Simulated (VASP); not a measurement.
# Pd2Rh (Pd-Rh-Pd stack, 111 layers) in VASP: notebook

Pd2Rh (Pd-Rh-Pd stack, 111 layers) is run at these levels: PBEsol; tasks: single point.

Everything below comes from runs of VASP 6.6.1. Logs are shortened: lines on timing, memory, paths and dates and some standing lists are left out, and cuts for length are marked.

## Step 1: The cell of the first run

The cell holds a slab with vacuum, 3 atoms: a = 2.665 Å, b = 2.665 Å, c = 32.576 Å, α = 90.00°, β = 90.00°, γ = 120.00°.

## Step 2: Single point, PBEsol

The input, INCAR:

```
SYSTEM = Pd2Rh
PREC = Accurate
ENCUT = 520
EDIFF = 1E-6
ISMEAR = 1
SIGMA = 0.2
LREAL = .False.
LASPH = .True.
NELM = 80
ALGO = Normal
ISIF = 2
LWAVE = .False.
LCHARG = .False.
LDIPOL = .True.
IDIPOL = 3
DIPOL = 0.5 0.5 0.236
GGA = PS
NBANDS = 24
```

The input, KPOINTS:

```
regular mesh
0
Gamma
  12 12 1
  0 0 0
```

The input, POSCAR:

```
Pd2Rh
1.0
    2.6652741789     -0.0000028634      0.0000000000
   -1.3326346097      2.3081965786      0.0000000000
    0.0000000000      0.0000000000     32.5757230251
Pd Rh
2 1
Direct
    0.0000000000      0.0000000000      0.1678224854
    0.6666666667      0.3333333333      0.3045495319
    0.3333333333      0.6666666667      0.2361860086
```

Potentials or basis: VASP PAW PBE potentials, release 64 (Pd, Rh_pv).

On the command line:

```sh
cat potpaw_PBE.64/Pd/POTCAR potpaw_PBE.64/Rh_pv/POTCAR > POTCAR
mpirun -np 1 vasp_std > vasp.out
```

OUTCAR:

```text
SYSTEM = Pd2Rh
   PREC = Accurate
   ENCUT = 520
   EDIFF = 1E-6
   ISMEAR = 1
   LREAL = .False.
   LASPH = .True.
   NELM = 80
   ISIF = 2
   GGA = PS

 ion  position               nearest neighbor table
   1  0.000  0.000  0.168-   3 2.71   3 2.71   3 2.71
   2  0.667  0.333  0.305-   3 2.71   3 2.71   3 2.71
   3  0.333  0.667  0.236-   1 2.71   1 2.71   1 2.71   2 2.71   2 2.71   2 2.71

  LATTYP: Found a hexagonal cell.
 ALAT       =     2.6652741789
 C/A-ratio  =    12.2222783993

  Lattice vectors:

 A1 = (   2.6652741789,  -0.0000028634,   0.0000000000)
 A2 = (  -1.3326346097,   2.3081965786,   0.0000000000)
 A3 = (   0.0000000000,   0.0000000000,  32.5757230251)

Analysis of symmetry for initial positions (statically):
=====================================================================
 Subroutine PRICEL returns:
 Original cell was already a primitive cell.

 Routine SETGRP: Setting up the symmetry group for a
 hexagonal supercell.

 Subroutine GETGRP returns: Found 12 space group operations
 (whereof  6 operations were pure point group operations)
 out of a pool of 24 trial point group operations.

The static configuration has the point symmetry C_3v.
 The point group associated with its full space group is D_3d.

Analysis of symmetry for dynamics (positions and initial velocities):
=====================================================================
 Subroutine PRICEL returns:
 Original cell was already a primitive cell.

 Routine SETGRP: Setting up the symmetry group for a
 hexagonal supercell.

 Subroutine GETGRP returns: Found 12 space group operations
 (whereof  6 operations were pure point group operations)
 out of a pool of 24 trial point group operations.

The dynamic configuration has the point symmetry C_3v.
 The point group associated with its full space group is D_3d.

 Subroutine INISYM returns: Found 12 space group operations
 (whereof  6 operations are pure point group operations),
 and found     1 'primitive' translations

----------------------------------------------------------------------------------------

                                     Primitive cell

  volume of cell :     200.4050

  direct lattice vectors                    reciprocal lattice vectors
     2.665274179 -0.000002863  0.000000000     0.375196154  0.216619063  0.000000000
    -1.332634610  2.308196579  0.000000000     0.000000465  0.433238932  0.000000000
     0.000000000  0.000000000 32.575723025     0.000000000  0.000000000  0.030697707

  length of vectors
     2.665274179  2.665274179 32.575723025     0.433238932  0.433238932  0.030697707

  position of ions in fractional coordinates (direct lattice)
     0.000000000  0.000000000  0.167822485
     0.666666667  0.333333333  0.304549532
     0.333333333  0.666666667  0.236186009

  ion indices of the primitive-cell ions
   primitive index   ion index
                 1           1
                 2           2
                 3           3

----------------------------------------------------------------------------------------

 KPOINTS: regular mesh

Automatic generation of k-mesh.
 Grid dimensions read from file:
 generate k-points for:   12   12    1

 Generating k-lattice:

  Cartesian coordinates                     Fractional coordinates (reciprocal lattice)
     0.031266346  0.018051589  0.000000000     0.083333333  0.000000000  0.000000000
     0.000000039  0.036103244  0.000000000     0.000000000  0.083333333  0.000000000
     0.000000000  0.000000000  0.030697707     0.000000000  0.000000000  1.000000000

  Length of vectors
     0.036103244  0.036103244  0.030697707

  Shift w.r.t. Gamma in fractional coordinates (k-lattice)
     0.000000000  0.000000000  0.000000000

 Subroutine IBZKPT returns following result:
 ===========================================

 Found     19 irreducible k-points:

 Following reciprocal coordinates:
            Coordinates               Weight
  0.000000  0.000000  0.000000      1.000000
  0.083333  0.000000  0.000000      6.000000
  0.166667  0.000000  0.000000      6.000000
  0.250000 -0.000000  0.000000      6.000000
  0.333333  0.000000  0.000000      6.000000
  0.416667  0.000000  0.000000      6.000000
[... 11 lines left out ...]
  0.333333  0.250000  0.000000     12.000000
  0.333333  0.333333  0.000000      2.000000
   k-points           NKPTS =     19   k-points in BZ     NKDIM =     19   number of bands    NBANDS=     24
   number of dos      NEDOS =    301   number of ions     NIONS =      3
   total plane-waves  NPLWV = 100000
   dimension x,y,z NGX =    20 NGY =   20 NGZ =  250
   dimension x,y,z NGXF=    40 NGYF=   40 NGZF=  500
   ions per type =               2   1
   NGX,Y,Z   is equivalent  to a cutoff of  12.47, 12.47, 12.76 a.u.
   NGXF,Y,Z  is equivalent  to a cutoff of  24.95, 24.95, 25.52 a.u.
 SYSTEM =  Pd2Rh
   PREC   = accura    normal or accurate (medium, high low for compatibility)
   ISTART =      0    job   : 0-new  1-cont  2-samecut
   ICHARG =      2    charge: 1-file 2-atom 10-const
   ISPIN  =      1    spin polarized calculation?
   LNONCOLLINEAR =      F non collinear calculations
   LSORBIT =      F    spin-orbit coupling
   LASPH  =      T    aspherical Exc in radial PAW
   ENCUT  =  520.0 eV  38.22 Ry    6.18 a.u.   4.96  4.96 60.57*2*pi/ulx,y,z
   NELM   =     80;   NELMIN=  2; NELMDL= -5     # of ELM steps
   EDIFF  = 0.1E-05   stopping-criterion for ELM
   LREAL  =      F    real-space projection
   EDIFFG = 0.1E-04   stopping-criterion for IOM
   NSW    =      0    number of steps for IOM
   IBRION =     -1    ionic relax: 0-MD 1-quasi-New 2-CG
   NFREE  =      0    steps in history (QN), initial steepest desc. (CG)
   ISIF   =      2    stress and relaxation
   ISYM   =      2    0-nonsym 1-usesym 2-fastsym
   POTIM  = 0.5000    time-step for ionic-motion
   TEBEG  =    0.0;   TEEND  =   0.0 temperature during run
   PSTRESS=    0.0 pullay stress
   NELECT =      35.0000    total number of electrons
   NUPDOWN=      -1.0000    fix difference up-down
   EMIN   =  10.00;   EMAX   =-10.00  energy-range for DOS
   EFERMI =   0.00;   METHOD = LEGACY
   ISMEAR =     1;   SIGMA  =   0.20  broadening in eV -4-tet -1-fermi 0-gaus
   EFERMI_NEDOS =   21; number of points for ismear=-14 and -15
   IALGO  =     38    algorithm
   IMIX   =      4    mixing-type and parameters
     AMIX     =   0.40;   BMIX     =  1.00
     AMIX_MAG =   1.60;   BMIX_MAG =  1.00
  volume/ion in A,a.u.               =      66.80       450.80
  Fermi-wavevector in a.u.,A,eV,Ry     =   0.915085  1.729260 11.393250  0.837380
  Thomas-Fermi vector in A             =   2.039786
   LORBIT       =      0    0 simple, 1 ext, 2 COOP (PROOUT), +10 PAW based schemes
   GGA     = PS    functional components
   LHFCALC =     F    Hartree Fock is set to
   AEXX    =    0.0000 exact exchange contribution
   IVDW    =     0    specifies the selected vdW correction
   LEPSILON=     F    determine dielectric tensor
   LRPA    =     F    only Hartree local field effects (RPA)
 non-spin polarized calculation
 Methfessel and Paxton  Order N= 1 SIGMA  =   0.20
  energy-cutoff  :      520.00
  volume of cell :      200.40
 maximum number of plane-waves:      5487
 NGX is ok and might be reduce to    20
   NGX =  9   NGY =  9   NGZ =121

 number of electron      35.0000001 magnetization

 dipolmoment           0.000000      0.000000     -0.000000 electrons x Angstroem

 Free energy of the ion-electron system (eV)
  ---------------------------------------------------
  ext. energy  EPLUGINS =         0.00000000
  ---------------------------------------------------
  free energy    TOTEN  =       -18.57402132 eV

  energy without entropy =      -18.57437555  energy(sigma->0) =      -18.57413940

 E-fermi :  -1.9269     XC(G=0):  -3.4416

 val. band max:       -1.9443411569   @ k =   0.3333   0.0000   0.0000
 cond. band min:      -1.8949779099   @ k =   0.0833   0.0833   0.0000
 fundamental gap:      0.0493632471
 Fermi energy:        -1.9268980040

 k-point     1 :       0.0000    0.0000    0.0000
  band No.  band energies     occupation
      1     -48.3726      2.00000
      2     -48.1352      2.00000
      3     -48.1352      2.00000
      4      -9.0700      2.00000
      5      -7.7167      2.00000
      6      -7.6784      2.00000
[... 16 lines left out ...]
     23       3.2382      0.00000
     24       3.3544      0.00000

 k-point     2 :       0.0833    0.0000    0.0000
  band No.  band energies     occupation
      1     -48.3669      2.00000
      2     -48.1774      2.00000
      3     -48.1452      2.00000
      4      -8.8269      2.00000
      5      -7.4851      2.00000
      6      -7.4667      2.00000
[... 16 lines left out ...]
     23       3.4302      0.00000
     24       3.5618      0.00000

 k-point     3 :       0.1667    0.0000    0.0000
  band No.  band energies     occupation
      1     -48.3511      2.00000
      2     -48.2917      2.00000
      3     -48.1724      2.00000
      4      -8.1860      2.00000
      5      -7.0203      2.00000
      6      -6.8687      2.00000
[... 16 lines left out ...]
     23       4.0007      0.00000
     24       4.1813      0.00000

 k-point     4 :       0.2500   -0.0000    0.0000
  band No.  band energies     occupation
      1     -48.4458      2.00000
      2     -48.3296      2.00000
      3     -48.2094      2.00000
      4      -7.5128      2.00000
      5      -6.9065      2.00000
      6      -6.4714      2.00000
[... 16 lines left out ...]
     23       4.9302      0.00000
     24       5.1997      0.00000

 k-point     5 :       0.3333    0.0000    0.0000
  band No.  band energies     occupation
      1     -48.5975      2.00000
      2     -48.3080      2.00000
      3     -48.2462      2.00000
      4      -7.3591      2.00000
      5      -7.1504      2.00000
      6      -6.7685      2.00000
[... 16 lines left out ...]
     23       6.1718      0.00000
     24       6.5900      0.00000

 k-point     6 :       0.4167    0.0000    0.0000
  band No.  band energies     occupation
      1     -48.7072      2.00000
      2     -48.2922      2.00000
      3     -48.2730      2.00000
      4      -7.5742      2.00000
      5      -7.3221      2.00000
      6      -7.0710      2.00000
[... 16 lines left out ...]
     23       6.5206      0.00000
     24       7.6111      0.00000
[... 244 lines left out ...]
 k-point    16 :       0.4167    0.1667    0.0000
  band No.  band energies     occupation
      1     -48.6965      2.00000
      2     -48.3803      2.00000
      3     -48.2814      2.00000
      4      -7.1068      2.00000
      5      -6.8409      2.00000
      6      -6.8025      2.00000
[... 16 lines left out ...]
     23       6.3134      0.00000
     24       7.8046      0.00000

 k-point    17 :       0.2500    0.2500    0.0000
  band No.  band energies     occupation
      1     -48.6331      2.00000
      2     -48.4015      2.00000
      3     -48.2864      2.00000
      4      -6.7275      2.00000
      5      -6.5707      2.00000
      6      -6.2378      2.00000
[... 16 lines left out ...]
     23       8.0232      0.00000
     24       8.4040      0.00000

 k-point    18 :       0.3333    0.2500    0.0000
  band No.  band energies     occupation
      1     -48.6389      2.00000
      2     -48.4651      2.00000
      3     -48.2785      2.00000
      4      -6.7256      2.00000
      5      -6.4547      2.00000
      6      -6.2188      2.00000
[... 16 lines left out ...]
     23       6.9915      0.00000
     24       7.6897      0.00000

 k-point    19 :       0.3333    0.3333    0.0000
  band No.  band energies     occupation
      1     -48.5650      2.00000
      2     -48.5650      2.00000
      3     -48.2756      2.00000
      4      -6.3676      2.00000
      5      -6.3676      2.00000
      6      -6.3057      2.00000
[... 16 lines left out ...]
     23       7.0675      0.00000
     24       7.0675      0.00000

------------------------ aborting loop because EDIFF is reached ----------------------------------------

 vacuum level on the upper side and lower side of the slab       (xc-potential included)        -0.007        -0.007

  FORCE on cell =-STRESS in cart. coord.  units (eV):
  Direction    XX          YY          ZZ          XY          YZ          ZX
  --------------------------------------------------------------------------------------
  -------------------------------------------------------------------------------------
  Total       -0.0750550     -0.0750550     -0.0742404      0.0000000      0.0000000      0.0000000
  in kB       -0.6000421     -0.6000421     -0.5935294      0.0000000      0.0000000      0.0000000
  external PRESSURE =      -0.5978712 kB  Pullay stress =       0.0000000 kB

 VOLUME and BASIS-vectors are now :
 -----------------------------------------------------------------------------
  energy-cutoff  :      520.00
  volume of cell :      200.40
      direct lattice vectors                 reciprocal lattice vectors
     2.665274179 -0.000002863  0.000000000     0.375196154  0.216619063  0.000000000
    -1.332634610  2.308196579  0.000000000     0.000000465  0.433238932  0.000000000
     0.000000000  0.000000000 32.575723025     0.000000000  0.000000000  0.030697707

 POSITION                                       TOTAL-FORCE (eV/Angst)
 -----------------------------------------------------------------------------------
      0.00000      0.00000      5.46694         0.000000      0.000000      0.009917
      1.33264      0.76940      9.92092        -0.000000      0.000000     -0.009917
      0.00000      1.53880      7.69393        -0.000000      0.000000     -0.000000
 -----------------------------------------------------------------------------------
    total drift:                                0.000000     -0.000000     -0.000085

  FREE ENERGIE OF THE ION-ELECTRON SYSTEM (eV)
  ---------------------------------------------------
  free  energy   TOTEN  =       -18.5740213186 eV

  energy  without entropy=      -18.5743755534  energy(sigma->0) =      -18.57413940

 vacuum level on the upper side and lower side of the slab         3.407         3.407
```

It took 82 s on 1 thread of Intel Xeon 6975P-C (Granite Rapids), shared host; peak memory 0.32 GiB.

What came out:

| Property | Result |
| --- | --- |
| Free energy | -18.5740 eV |
| Largest force | 0.010 eV/Å |

Forces on the atoms (eV/Å):
```
Pd   0.000  0.000  0.010
Pd   0.000  0.000 -0.010
Rh   0.000  0.000  0.000
```

Caveat: the PAW data sets were made with another functional, which shifts forces and pressure a little.

## Step 3: Single point, PBEsol

The input, INCAR:

```
ALGO = Normal
DIPOL = 0.5 0.5 0.236
EDIFF = 1E-6
ENCUT = 520
GGA = PS
IDIPOL = 3
ISIF = 2
ISMEAR = 1
LASPH = T
LCHARG = F
LDIPOL = T
LREAL = F
LWAVE = F
NBANDS = 24
NELM = 100
PREC = Accurate
SIGMA = 0.2
```

The input, KPOINTS:

```
k-points
0
Gamma
  12 12 1
```

The input, POSCAR:

```
Pd2Rh
1.0
    2.6660204241     -0.0000028642      0.0000000000
   -1.3330077316      2.3088428464      0.0000000000
    0.0000000000      0.0000000000     32.5757230251
Pd Rh
2 1
Direct
    0.0000000000      0.0000000000      0.1678485327
    0.6666666667      0.3333333333      0.3045234846
    0.3333333333      0.6666666667      0.2361860086
```

Potentials or basis: VASP PAW PBE potentials, release 64 (Pd, Rh_pv).

On the command line:

```sh
cat potpaw_PBE.64/Pd/POTCAR potpaw_PBE.64/Rh_pv/POTCAR > POTCAR
mpirun -np 1 vasp_std > vasp.out
```

It took 84 s on 1 thread of Intel Xeon 6975P-C (Granite Rapids), shared host; peak memory 0.34 GiB.

Results (log left out):

* Free energy: -18.5740 eV
* Largest force: 0.009 eV/Å

Forces in eV/Å, atoms in the order of the input:
```
Pd   0.000  0.000  0.009
Pd   0.000  0.000 -0.009
Rh   0.000  0.000  0.000
```

Levels at points of the mesh, in eV from the Fermi level:
```
           k point  band 15  band 16  band 17  band 18  band 19  band 20
(0.00, 0.00, 0.00)    -1.01    -1.01    -0.86    -0.86    -0.26     0.13
(0.50, 0.00, 0.00)    -0.03     0.24     0.26     0.97     1.96     3.83
```

Caveat: the PAW data sets were made with another functional, which shifts forces and pressure a little.
